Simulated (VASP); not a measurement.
Input:

```
CELL_PARAMETERS angstrom
     -1.58000     1.58000     1.58000
      1.58000    -1.58000     1.58000
      1.58000     1.58000    -1.58000
ATOMIC_POSITIONS crystal
  Mo 0.00000 0.00000 0.00000
```

Method: PBE GGA, VASP's PBE PAW potentials (set 64) (plane waves; VASP). Settings: 480 eV cut-off, 20×20×20 Γ-centred mesh, first-order Methfessel-Paxton smearing of 0.10 eV, potentials Mo_sv.

Each row applies one change to this cell, which was relaxed at other settings and keeps the small stress of the first row; at a fixed cut-off the stress holds a Pulay part, so it need not integrate to ΔE exactly. Stress is in GPa, positive when the cell is compressed.

```csv
change,ΔE (meV/atom),σxx,σyy,σzz,"largest shear component, with its sign (GPa)",largest force (eV/Å)
none,0.0,0.81,0.81,0.81,0.00,0.000
biaxial strain of +0.5 % in the xy plane,0.6,-2.27,-2.27,-0.78,0.00,0.000
biaxial strain of -0.5 % in the xy plane,2.4,4.01,4.01,2.51,0.00,0.000
biaxial strain of +1.0 % in the xy plane,4.3,-5.22,-5.22,-2.25,0.00,0.000
biaxial strain of -1.0 % in the xy plane,8.0,7.34,7.34,4.33,0.00,0.000
biaxial strain of +1.5 % in the xy plane,10.9,-8.04,-8.04,-3.64,0.00,0.000
biaxial strain of -1.5 % in the xy plane,16.9,10.85,10.85,6.23,0.00,0.000
biaxial strain of +2.0 % in the xy plane,?,?,?,?,?,?
biaxial strain of -2.0 % in the xy plane,29.2,14.52,14.52,8.22,0.00,0.000
biaxial strain of +2.5 % in the xy plane,?,?,?,?,?,?
biaxial strain of -2.5 % in the xy plane,45.1,18.37,18.37,10.29,0.00,0.000
biaxial strain of +3.0 % in the xy plane,46.8,-15.60,-15.60,-7.42,0.00,0.000
biaxial strain of -3.0 % in the xy plane,64.6,22.43,22.43,12.42,0.00,0.000
```

Question: Fill in the missing entries.

Answer: 
- biaxial strain of +2.5 % in the xy plane, ΔE (meV/atom): 32.2
- biaxial strain of +2.5 % in the xy plane, σxx: -13.23
- biaxial strain of +2.5 % in the xy plane, σyy: -13.23
- biaxial strain of +2.5 % in the xy plane, σzz: -6.21
- biaxial strain of +2.5 % in the xy plane, largest shear component, with its sign (GPa): 0.00
- biaxial strain of +2.5 % in the xy plane, largest force (eV/Å): 0.000
- biaxial strain of +2.0 % in the xy plane, ΔE (meV/atom): 20.2
- biaxial strain of +2.0 % in the xy plane, σxx: -10.71
- biaxial strain of +2.0 % in the xy plane, σyy: -10.71
- biaxial strain of +2.0 % in the xy plane, σzz: -4.95
- biaxial strain of +2.0 % in the xy plane, largest shear component, with its sign (GPa): 0.00
- biaxial strain of +2.0 % in the xy plane, largest force (eV/Å): 0.000

Failed runs are left out, and for metals the shear rows, which the mesh's noise covers.

The compound is Mo in the bcc structure.
